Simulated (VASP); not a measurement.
Here is the system:

```
CELL_PARAMETERS angstrom
     11.56740     0.00000     0.00000
      0.00000    11.56740     0.00000
      0.00000     0.00000    11.56740
ATOMIC_POSITIONS crystal
  Ge 0.50000 0.00000 0.00000
  Ge 0.62500 0.12500 0.12500
  Ge 0.75000 0.25000 0.00000
  Ge 0.87500 0.37500 0.12500
  Ge 0.75000 0.00000 0.25000
  Ge 0.87500 0.12500 0.37500
  Ge 0.00000 0.00000 0.00000
  Ge 0.12500 0.12500 0.12500
  Ge 0.25000 0.25000 0.00000
  Ge 0.37500 0.37500 0.12500
  Ge 0.50000 0.50000 0.00000
  Ge 0.62500 0.62500 0.12500
  Ge 0.75000 0.75000 0.00000
  Ge 0.87500 0.87500 0.12500
  Ge 0.25000 0.00000 0.25000
  Ge 0.37500 0.12500 0.37500
  Ge 0.50368 0.24901 0.24819
  Ge 0.75103 0.49972 0.24784
  Ge 0.87500 0.62500 0.37500
  Ge 0.50000 0.00000 0.50000
  Ge 0.62500 0.12500 0.62500
  Ge 0.75036 0.25405 0.50074
  Ge 0.87500 0.37500 0.62500
  Ge 0.75000 0.00000 0.75000
  Ge 0.87500 0.12500 0.87500
  Ge 0.00000 0.50000 0.00000
  Ge 0.12500 0.62500 0.12500
  Ge 0.25000 0.75000 0.00000
  Ge 0.37500 0.87500 0.12500
  Ge 0.00000 0.25000 0.25000
  Ge 0.12500 0.37500 0.37500
  Ge 0.25000 0.50000 0.25000
  Ge 0.37500 0.62500 0.37500
  Ge 0.50000 0.75000 0.25000
  Ge 0.62500 0.87500 0.37500
  Ge 0.00000 0.00000 0.50000
  Ge 0.12500 0.12500 0.62500
  Ge 0.25000 0.25000 0.50000
  Ge 0.37500 0.37500 0.62500
  Ge 0.62500 0.62500 0.62500
  Ge 0.75000 0.75000 0.50000
  Ge 0.87500 0.87500 0.62500
  Ge 0.25000 0.00000 0.75000
  Ge 0.37500 0.12500 0.87500
  Ge 0.50000 0.25000 0.75000
  Ge 0.62500 0.37500 0.87500
  Ge 0.75000 0.50000 0.75000
  Ge 0.87500 0.62500 0.87500
  Ge 0.00000 0.75000 0.25000
  Ge 0.12500 0.87500 0.37500
  Ge 0.00000 0.50000 0.50000
  Ge 0.12500 0.62500 0.62500
  Ge 0.25000 0.75000 0.50000
  Ge 0.37500 0.87500 0.62500
  Ge 0.00000 0.25000 0.75000
  Ge 0.12500 0.37500 0.87500
  Ge 0.25000 0.50000 0.75000
  Ge 0.37500 0.62500 0.87500
  Ge 0.50000 0.75000 0.75000
  Ge 0.62500 0.87500 0.87500
  Ge 0.00000 0.75000 0.75000
  Ge 0.12500 0.87500 0.87500
  Sn 0.50290 0.49713 0.50357
```

These are PBE GGA, VASP's PBE PAW potentials (set 64) (plane waves; VASP) values and carry that method's errors. Run with PREC = Normal, LREAL = Auto, ISYM = 0, EDIFF = 1E-5, 400 eV cut-off, 1×1×1 Γ-centred mesh, Gaussian smearing of 0.050 eV, potentials Ge Sn.

The supercell is sampled at Γ alone, which is coarse: total energies, pressure and levels can be off, energies of defects by several tenths of an eV.

Task: The ions are relaxed. Which structure does the run end with?

Result: 
```
CELL_PARAMETERS angstrom
     11.56740     0.00000     0.00000
      0.00000    11.56740     0.00000
      0.00000     0.00000    11.56740
ATOMIC_POSITIONS crystal
  Ge 0.49841 0.00171 0.00177
  Ge 0.62364 0.12976 0.12984
  Ge 0.74846 0.25158 0.00200
  Ge 0.87034 0.37645 0.12973
  Ge 0.74845 0.00204 0.25173
  Ge 0.87022 0.12990 0.37655
  Ge 0.00067 0.99966 0.99948
  Ge 0.12304 0.12604 0.12603
  Ge 0.25012 0.24786 0.00102
  Ge 0.37568 0.37559 0.12556
  Ge 0.50099 0.49919 0.99981
  Ge 0.62460 0.62454 0.12554
  Ge 0.75237 0.75006 0.00100
  Ge 0.87420 0.87721 0.12597
  Ge 0.25013 0.00098 0.24785
  Ge 0.37573 0.12556 0.37551
  Ge 0.50241 0.25899 0.25885
  Ge 0.74117 0.49772 0.25877
  Ge 0.87454 0.62443 0.37543
  Ge 0.50107 0.99989 0.49914
  Ge 0.62456 0.12561 0.62455
  Ge 0.74117 0.25899 0.49780
  Ge 0.87463 0.37559 0.62448
  Ge 0.75234 0.00096 0.74994
  Ge 0.87417 0.12596 0.87707
  Ge 0.99834 0.50170 0.00178
  Ge 0.12439 0.62645 0.12424
  Ge 0.25039 0.74963 0.99803
  Ge 0.37364 0.87567 0.12423
  Ge 0.99801 0.25167 0.25174
  Ge 0.12514 0.37518 0.37521
  Ge 0.24820 0.49964 0.24769
  Ge 0.37470 0.62536 0.36777
  Ge 0.50045 0.75187 0.24770
  Ge 0.62494 0.87496 0.37523
  Ge 0.99830 0.00177 0.50171
  Ge 0.12441 0.12420 0.62649
  Ge 0.24822 0.24756 0.49958
  Ge 0.37469 0.36768 0.62539
  Ge 0.63244 0.62532 0.62540
  Ge 0.75251 0.75182 0.49956
  Ge 0.87587 0.87567 0.62642
  Ge 0.25036 0.99807 0.74979
  Ge 0.37360 0.12423 0.87582
  Ge 0.50044 0.24762 0.75199
  Ge 0.62493 0.37517 0.87502
  Ge 0.75254 0.49959 0.75200
  Ge 0.87592 0.62652 0.87581
  Ge 0.99916 0.75005 0.24773
  Ge 0.12482 0.87526 0.37493
  Ge 0.00032 0.49919 0.49906
  Ge 0.12554 0.62381 0.62387
  Ge 0.25237 0.74779 0.50092
  Ge 0.37641 0.87459 0.62385
  Ge 0.99916 0.24775 0.75001
  Ge 0.12485 0.37492 0.87525
  Ge 0.25233 0.50093 0.74778
  Ge 0.37632 0.62383 0.87451
  Ge 0.49923 0.74778 0.74777
  Ge 0.62520 0.87521 0.87524
  Ge 0.00197 0.74978 0.74979
  Ge 0.12523 0.87485 0.87495
  Sn 0.52451 0.47555 0.47567
```

Task: How much energy does the relaxation gain?

Result: The energy (σ→0) changes by -8.7 meV/atom, in 18 ionic steps.

```csv
step,E(σ→0) (eV),max force (eV/Å),pressure (GPa),volume (Å³)
1,-273.0389,1.621,1.63,1547.77
2,-273.3787,0.688,1.53,1547.77
3,-273.4310,0.512,1.51,1547.77
4,-273.4765,0.313,1.47,1547.77
5,-273.4887,0.251,1.44,1547.77
6,-273.5075,0.223,1.41,1547.77
7,-273.5222,0.174,1.34,1547.77
8,-273.5394,0.139,1.31,1547.77
9,-273.5516,0.127,1.25,1547.77
10,-273.5650,0.110,1.21,1547.77
11,-273.5724,0.100,1.15,1547.77
12,-273.5798,0.057,1.10,1547.77
13,-273.5799,0.057,1.10,1547.77
14,-273.5829,0.046,1.09,1547.77
15,-273.5832,0.048,1.09,1547.77
16,-273.5848,0.034,1.09,1547.77
17,-273.5850,0.039,1.09,1547.77
18,-273.5864,0.024,1.09,1547.77
```

The cell is a supercell with a defect, built from Ge (diamond): Sn_Ge-vac_Ge. The run is not spin-polarised, so no state with unpaired spins was tried.
